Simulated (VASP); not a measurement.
# A VASP study of Lanthanum (rev-vdW-DF2): structure first, properties next, part 2 of 4

What structure and properties does rev-vdW-DF2 give Lanthanum, and how near are they to the measured ones? The start is a cell from a database of measured crystal structures.

VASP 6.6.1; rev-vdW-DF2; plane waves and PAW (La).

Still holding for the runs below: The k-mesh is coarse for a metal.

So far. Step 2 (Relaxing cell and atoms (rev-vdW-DF2)): It ends with forces that vanish by symmetry and a pressure of -0.01 GPa. The volume lies -5.4 % from that of the database's start, which holds the thermal and zero-point expansion of its experiment. The relaxed cell has a = 3.703, c = 11.919 Å (conventional setting).

### Step 3. Second relaxation

A relaxation keeps the plane waves of the cell it began with, so it is repeated from the new cell, on a basis made for it.

Contents of INCAR:

```
SYSTEM = La
PREC = Accurate
ENCUT = 400
EDIFF = 1E-06
NELM = 100
ISMEAR = 1
SIGMA = 0.2
LREAL = .FALSE.
ALGO = Normal
GGA = MK
AGGAC = 0
LUSE_VDW = .TRUE.
PARAM1 = 0.1234
PARAM2 = 0.711357
ZAB_VDW = -1.8867
LASPH = .TRUE.
NBANDS = 28
LORBIT = 11
LWAVE = .FALSE.
LCHARG = .FALSE.
KPAR = 4
IBRION = 2
NSW = 60
ISIF = 3
EDIFFG = -0.01
```

Contents of POSCAR:

```
La
1.0
    3.7028340740      0.0000000000      0.0000000000
   -1.8514170370      3.2067483741      0.0000000000
    0.0000000000      0.0000000000     11.9192397637
La
4
Direct
    0.0000000000      0.0000000000      0.0000000000
    0.0000000000      0.0000000000      0.5000000000
    0.3333333333      0.6666666667      0.7500000000
    0.6666666667      0.3333333333      0.2500000000
```

Contents of KPOINTS:

```
Automatic mesh
0
Gamma
8 8 3
0 0 0
```

The projector-augmented-wave data sets are La (PBE family, release 64).

The run is started by

```console
> mpirun -np 4 vasp_std
```

The program printed:

```text
[banner, memory and clock lines left out]
running    4 mpi-ranks, on    1 nodes
 distrk:  each k-point on    1 cores,    4 groups
 distr:  one band on    1 cores,    1 groups

 POSCAR found type information on POSCAR La
 POSCAR found :  1 types and       4 ions
 [... a notice as in an earlier step ...]

 [... a notice as in an earlier step ...]

 LDA part: xc-table for (Slater+PW92), standard interpolation
 POSCAR, INCAR and KPOINTS ok, starting setup
 FFT: planning ... GRIDC
 FFT: planning ... GRID_SOFT
 FFT: planning ... GRID
 WAVECAR not read
 entering main loop
       N       E                     dE             d eps       ncg     rms          rms(c)
DAV:   1     0.543863732132E+03    0.54386E+03   -0.12630E+04  1128   0.176E+03
DAV:   2     0.105804370230E+03   -0.43806E+03   -0.43150E+03  1640   0.416E+02
DAV:   3     0.289077402214E+01   -0.10291E+03   -0.10121E+03  1984   0.238E+02
DAV:   4    -0.965271586598E+01   -0.12543E+02   -0.12256E+02  2088   0.843E+01
DAV:   5    -0.115069240224E+02   -0.18542E+01   -0.17984E+01  2232   0.305E+01    0.541E+00
DAV:   6    -0.117309011360E+02   -0.22398E+00   -0.22761E+00  2136   0.122E+01    0.279E+00
DAV:   7    -0.117736898823E+02   -0.42789E-01   -0.31563E-01  2160   0.446E+00    0.697E-01
DAV:   8    -0.117802404891E+02   -0.65506E-02   -0.30703E-02  2192   0.137E+00    0.204E-01
DAV:   9    -0.117811087237E+02   -0.86823E-03   -0.37513E-03  2096   0.471E-01    0.884E-02
DAV:  10    -0.117812143578E+02   -0.10563E-03   -0.63025E-04  2048   0.184E-01    0.192E-02
DAV:  11    -0.117812170893E+02   -0.27315E-05   -0.82047E-05  2152   0.643E-02    0.102E-02
DAV:  12    -0.117812168988E+02    0.19045E-06   -0.11075E-05  1712   0.247E-02    0.601E-03
DAV:  13    -0.117812166415E+02    0.25736E-06   -0.12061E-06  1112   0.127E-02
   1 F= -.11781217E+02 E0= -.11783281E+02  d E =-.117812E+02
 curvature:   0.00 expect dE= 0.000E+00 dE for cont linesearch  0.000E+00
 trial: gam= 0.00000 g(F)=  0.660E-47 g(S)=  0.223E-04 ort = 0.000E+00 (trialstep = 0.100E+01)
 search vector abs. value=  0.223E-04
 bond charge predicted
       N       E                     dE             d eps       ncg     rms          rms(c)
DAV:   1    -0.117813769634E+02   -0.16006E-03   -0.62391E-03  1976   0.106E+00    0.576E-02
DAV:   2    -0.117812596288E+02    0.11733E-03   -0.39803E-04  1936   0.202E-01    0.271E-02
DAV:   3    -0.117812293788E+02    0.30250E-04   -0.19626E-04  1992   0.117E-01    0.723E-03
DAV:   4    -0.117812296462E+02   -0.26746E-06   -0.14088E-05  1600   0.354E-02    0.337E-03
DAV:   5    -0.117812299901E+02   -0.34383E-06   -0.93828E-07   912   0.176E-02
   2 F= -.11781230E+02 E0= -.11783293E+02  d E =-.133486E-04
 trial-energy change:   -0.000013  1 .order   -0.000012   -0.000022   -0.000001
 step:   1.0378(harm=  1.0378)  dis= 0.00000  next Energy=   -11.781228 (dE=-0.116E-04)
 reached required accuracy - stopping structural energy minimisation
```

Run time: 63 s. Hardware: 4 MPI ranks of Intel Xeon 6975P-C (Granite Rapids), shared host; peak memory 1.9 GiB.

Parts of OUTCAR (step 3):

```text
  LATTYP: Found a hexagonal cell.
 ALAT       =     3.7028340740
 C/A-ratio  =     3.2189505459

 Found     20 irreducible k-points:

   dimension x,y,z NGX =    24 NGY =   24 NGZ =   80
   dimension x,y,z NGXF=    48 NGYF=   48 NGZF=  160

   ENCUT  =  400.0 eV  29.40 Ry    5.42 a.u.   6.04  6.04 19.44*2*pi/ulx,y,z

   NELECT =      44.0000    total number of electrons

 E-fermi :   8.3045

 k-point     1 :       0.0000    0.0000    0.0000
  band No.  band energies     occupation
    ...
     16      -7.3957      2.00000
     17       5.1435      2.00000
     18       6.4758      2.00000
     19       6.4845      2.00000
     20       6.4924      2.00000
     21       8.8233     -0.00151
     22       8.9599     -0.00004
     23       9.5543     -0.00000
     24       9.5613     -0.00000
     25       9.5660     -0.00000
    ...

 k-point     2 :       0.1250    0.0000    0.0000
  band No.  band energies     occupation
    ...
     17       5.5692      2.00000
     18       6.8271      2.00000
     19       6.8757      2.00000
     20       6.8990      2.00000
     21       8.3488      0.63544
     22       8.6322     -0.04258
     23       8.8150     -0.00183
     24       8.8727     -0.00044
     25       9.0560     -0.00000
     26       9.5686     -0.00000
    ...

Total vdW correction in eV:      5.0880385

  Total        0.0107784      0.0107784     -0.0044861      0.0000000      0.0000000      0.0000000
  in kB        0.1220954      0.1220954     -0.0508179      0.0000000      0.0000000      0.0000000
  external PRESSURE =       0.0644576 kB  Pullay stress =       0.0000000 kB

  energy-cutoff  :      400.00
  volume of cell :      141.44
      direct lattice vectors                 reciprocal lattice vectors
     3.702581024  0.000000000  0.000000000     0.270081868  0.155931839  0.000000000
    -1.851290512  3.206529226 -0.000000000     0.000000000  0.311863679  0.000000000
     0.000000000  0.000000000 11.913169840    -0.000000000  0.000000000  0.083940715

 POSITION                                       TOTAL-FORCE (eV/Angst)
 -----------------------------------------------------------------------------------
      0.00000      0.00000     11.91317        -0.000000      0.000000      0.000000
      3.70258      0.00000      5.95658        -0.000000      0.000000      0.000000
     -0.00000      2.13769      8.93488        -0.000000      0.000000      0.000000
      1.85129      1.06884      2.97829         0.000000     -0.000000     -0.000000
 -----------------------------------------------------------------------------------
    total drift:                                0.000000     -0.000000     -0.000000

  FREE ENERGIE OF THE ION-ELECTRON SYSTEM (eV)
  ---------------------------------------------------
  free  energy   TOTEN  =       -11.7812299901 eV

  energy  without entropy=      -11.7874192173  energy(sigma->0) =      -11.78329307

Total vdW correction in eV:      5.0879927

 total charge
# of ion       s       p       d       f       tot
--------------------------------------------------
    1        2.057   5.538   0.932   0.099   8.626
    2        2.057   5.538   0.932   0.099   8.626
    3        2.060   5.545   0.924   0.090   8.619
    4        2.060   5.545   0.924   0.090   8.619
--------------------------------------------------
tot          8.234  22.166   3.712   0.379  34.491

[... 4 parts as in an earlier step ...]

[... 7 further parts left out ...]
```

Little changed from the start: no atom moved by 0.005 Å and no cell edge by 0.1 %.

This step gave:

* energy at zero smearing: -11.78 eV
* Fermi energy: 8.305 eV
* pressure: 0.006446 GPa
* SCF cycles over all ionic steps: 18

It ends with forces that vanish by symmetry and a pressure of 0.01 GPa. The volume moved by only 0.06 %, so the volume is settled.

### Step 4. Density, ELF and potential (rev-vdW-DF2)

A single point on the relaxed cell gives a clean self-consistent state, with density, ELF and potential written out.

INCAR: that of step 3 with these lines changed.

```diff
@@ -19,7 +19,5 @@
 LWAVE = .FALSE.
-LCHARG = .FALSE.
-KPAR = 4
-IBRION = 2
-NSW = 60
-ISIF = 3
-EDIFFG = -0.01
+LCHARG = .TRUE.
+ISIF = 2
+LELF = .TRUE.
+LVHAR = .TRUE.
```

Contents of POSCAR:

```
La
1.0
    3.7025810237      0.0000000000      0.0000000000
   -1.8512905119      3.2065292261      0.0000000000
    0.0000000000      0.0000000000     11.9131698402
La
4
Direct
    0.0000000000      0.0000000000      0.0000000000
    0.0000000000      0.0000000000      0.5000000000
    0.3333333333      0.6666666667      0.7500000000
    0.6666666667      0.3333333333      0.2500000000
```

KPOINTS is that of step 3.

The run is started by

```console
> mpirun -np 4 vasp_std
```

The program printed:

```text
[banner, memory and clock lines left out]
running    4 mpi-ranks, on    1 nodes
 distrk:  each k-point on    4 cores,    1 groups
 distr:  one band on    1 cores,    4 groups

 POSCAR found type information on POSCAR La
 POSCAR found :  1 types and       4 ions
 [... a notice as in an earlier step ...]

 [... a notice as in an earlier step ...]

 LDA part: xc-table for (Slater+PW92), standard interpolation
 POSCAR, INCAR and KPOINTS ok, starting setup
 FFT: planning ... GRIDC
 FFT: planning ... GRID_SOFT
 FFT: planning ... GRID
 WAVECAR not read
 entering main loop
       N       E                     dE             d eps       ncg     rms          rms(c)
DAV:   1     0.544595608222E+03    0.54460E+03   -0.12641E+04  1128   0.175E+03
DAV:   2     0.106261220745E+03   -0.43833E+03   -0.43063E+03  1640   0.414E+02
DAV:   3     0.325321632154E+01   -0.10301E+03   -0.10120E+03  1984   0.242E+02
DAV:   4    -0.956706422670E+01   -0.12820E+02   -0.12498E+02  2080   0.841E+01
DAV:   5    -0.114802122412E+02   -0.19131E+01   -0.18625E+01  2216   0.319E+01    0.541E+00
DAV:   6    -0.117268145551E+02   -0.24660E+00   -0.24750E+00  2160   0.125E+01    0.280E+00
DAV:   7    -0.117726736812E+02   -0.45859E-01   -0.34235E-01  2120   0.481E+00    0.691E-01
DAV:   8    -0.117802086947E+02   -0.75350E-02   -0.39289E-02  2192   0.151E+00    0.188E-01
DAV:   9    -0.117811534484E+02   -0.94475E-03   -0.45388E-03  2096   0.511E-01    0.288E-02
DAV:  10    -0.117811951283E+02   -0.41680E-04   -0.63365E-04  2232   0.180E-01    0.212E-02
DAV:  11    -0.117811975995E+02   -0.24711E-05   -0.67265E-05  1848   0.627E-02    0.132E-02
DAV:  12    -0.117811974064E+02    0.19309E-06   -0.12566E-05  1680   0.277E-02    0.219E-03
DAV:  13    -0.117811972959E+02    0.11047E-06   -0.18484E-06  1192   0.189E-02
   1 F= -.11781197E+02 E0= -.11783261E+02  d E =0.619029E-02
```

It took 17 s on 4 MPI ranks; peak memory 1.1 GiB.

OUTCAR, selected parts (step 4):

```text
  LATTYP: Found a hexagonal cell.
 ALAT       =     3.7025810237
 C/A-ratio  =     3.2175311665

 Found     20 irreducible k-points:

   ENCUT  =  400.0 eV  29.40 Ry    5.42 a.u.   6.04  6.04 19.43*2*pi/ulx,y,z

   NELECT =      44.0000    total number of electrons

 E-fermi :   8.3046

 k-point     1 :       0.0000    0.0000    0.0000
  band No.  band energies     occupation
    ...
     16      -7.3956      2.00000
     17       5.1434      2.00000
     18       6.4758      2.00000
     19       6.4845      2.00000
     20       6.4923      2.00000
     21       8.8234     -0.00151
     22       8.9600     -0.00004
     23       9.5584     -0.00000
     24       9.5621     -0.00000
     25       9.5768     -0.00000
    ...

 k-point     2 :       0.1250   -0.0000    0.0000
  band No.  band energies     occupation
    ...
     17       5.5691      2.00000
     18       6.8271      2.00000
     19       6.8755      2.00000
     20       6.8990      2.00000
     21       8.3489      0.63521
     22       8.6323     -0.04256
     23       8.8151     -0.00182
     24       8.8728     -0.00044
     25       9.0562     -0.00000
     26       9.5695     -0.00000
    ...

Total vdW correction in eV:      5.0879757

  Total        0.0030923      0.0030923     -0.0143316     -0.0000000      0.0000000      0.0000000
  in kB        0.0350287      0.0350287     -0.1623444     -0.0000000      0.0000000      0.0000000
  external PRESSURE =      -0.0307624 kB  Pullay stress =       0.0000000 kB

  energy-cutoff  :      400.00
  volume of cell :      141.44
      direct lattice vectors                 reciprocal lattice vectors
     3.702581024  0.000000000  0.000000000     0.270081868  0.155931839  0.000000000
    -1.851290512  3.206529226  0.000000000     0.000000000  0.311863679  0.000000000
     0.000000000  0.000000000 11.913169840     0.000000000  0.000000000  0.083940715

 POSITION                                       TOTAL-FORCE (eV/Angst)
 -----------------------------------------------------------------------------------
      0.00000      0.00000      0.00000        -0.000000      0.000000     -0.000000
      0.00000      0.00000      5.95658        -0.000000      0.000000     -0.000000
     -0.00000      2.13769      8.93488         0.000000      0.000000      0.000000
      1.85129      1.06884      2.97829        -0.000000      0.000000     -0.000000
 -----------------------------------------------------------------------------------
    total drift:                                0.000000     -0.000000      0.000000

  FREE ENERGIE OF THE ION-ELECTRON SYSTEM (eV)
  ---------------------------------------------------
  free  energy   TOTEN  =       -11.7811972959 eV

  energy  without entropy=      -11.7873875861  energy(sigma->0) =      -11.78326073

Total vdW correction in eV:      5.0879860

 total charge
# of ion       s       p       d       f       tot
--------------------------------------------------
    1        2.057   5.538   0.932   0.099   8.626
    2        2.057   5.538   0.932   0.099   8.626
    3        2.060   5.545   0.924   0.090   8.619
    4        2.060   5.545   0.924   0.090   8.619
--------------------------------------------------
tot          8.234  22.166   3.712   0.378  34.491

[... 5 parts as in an earlier step ...]

[... 6 further parts left out ...]
```

This step gave:

```
SCF cycles : 13
pressure   : -0.003076 GPa
```

Valence electrons inside each PAW sphere by angular momentum. Sphere charges, by row:

```csv
atom,s (e),p (e),d (e),f (e),tot (e)
La1,2.057,5.538,0.932,0.099,8.626
La2,2.057,5.538,0.932,0.099,8.626
La3,2.06,5.545,0.924,0.09,8.619
La4,2.06,5.545,0.924,0.09,8.619
```

Electrostatic potential energy in the ac plane at fractional y = 0.000, with atoms of La within 0.2 Å of it. With pseudopotentials it is smooth inside the atoms' cores, unlike the true potential.

Ten even steps from '0' (-101 eV) to '9' (2 eV), each cell a mean:
```
01368999998520
56789999999876
99999999999999
99999999999999
99999999999999
99999888899999
99999988899999
99999999999999
99999999999999
88999999999998
33589999998753
00268999998510
01368999998520
56789999999876
99999999999999
99999999999999
99999999999999
99999888899999
99999988899999
99999999999999
99999999999999
88999999999998
33589999998753
00268999998510
```
Columns run along a (3.7 Å; values clipped at the 3rd and 97th percentile), rows up along c (11.9 Å). Atoms in or near the plane, at fractional coordinates: La at (0.00, 0.00), La at (0.00, 0.50).

Valence density in the ac plane at fractional y = 0.000, with atoms of La within 0.2 Å of it. It is the smooth field of the valence electrons, not physical close to the nuclei.

Ten even steps from '0' (0.1 e/Å³) to '9' (1.6 e/Å³), each cell a mean:
```
68962000013797
76420000001357
10000000000001
00000000000000
00000011100000
00001123210000
00000122210000
00000000000000
00000000000000
22100000000012
99731000001579
16973000013894
68962000013797
76420000001357
10000000000001
00000000000000
00000011100000
00001123210000
00000122210000
00000000000000
00000000000000
22100000000012
99731000001579
16973000013894
```
Columns run along a (3.7 Å), rows up along c (11.9 Å). Atoms in or near the plane, at fractional coordinates: La at (0.00, 0.00), La at (0.00, 0.50).

ELF in the ac plane at fractional y = 0.000, with atoms of La within 0.2 Å of it. It is the smooth field of the valence electrons, not physical close to the nuclei.

Ten even steps from '0' (0.13) to '9' (0.84), each cell a mean:
```
78995100026998
99852011102689
32100112100012
22100000000112
54200234310124
53112467641024
53101356531024
44200122100124
11100011000011
65310012100245
99973001014899
57996100027996
78995100026998
99852011102689
32100112100012
22100000000112
54200234310124
53112467641024
53101356531024
44200122100124
11100011000011
65310012100245
99973001014899
57996100027996
```
Columns run along a (3.7 Å), rows up along c (11.9 Å). Atoms in or near the plane, at fractional coordinates: La at (0.00, 0.00), La at (0.00, 0.50).

In this run the pressure is 0.00 GPa, small enough to go on.

[end of part 2 of 4]

[Lines on the potential files, build, host, timing and source positions are cut from VASP's logs without a mark.]

[Logs are printed without paths, hosts, clocks, repeated set-up lines and the standing remarks that a program may print on its own settings, such as how far it seeks lower states.]

[Hosts, paths, dates, database ids (printed as entryN), source tags and the programs' standing remarks are cut or masked in the printed files.]

[A measured line is paired with the nearest computed mode of its activity, which favours agreement.]

[In band tables of VASP the shares of atoms and orbitals are scaled to a sum of 1 inside the atoms' spheres.]
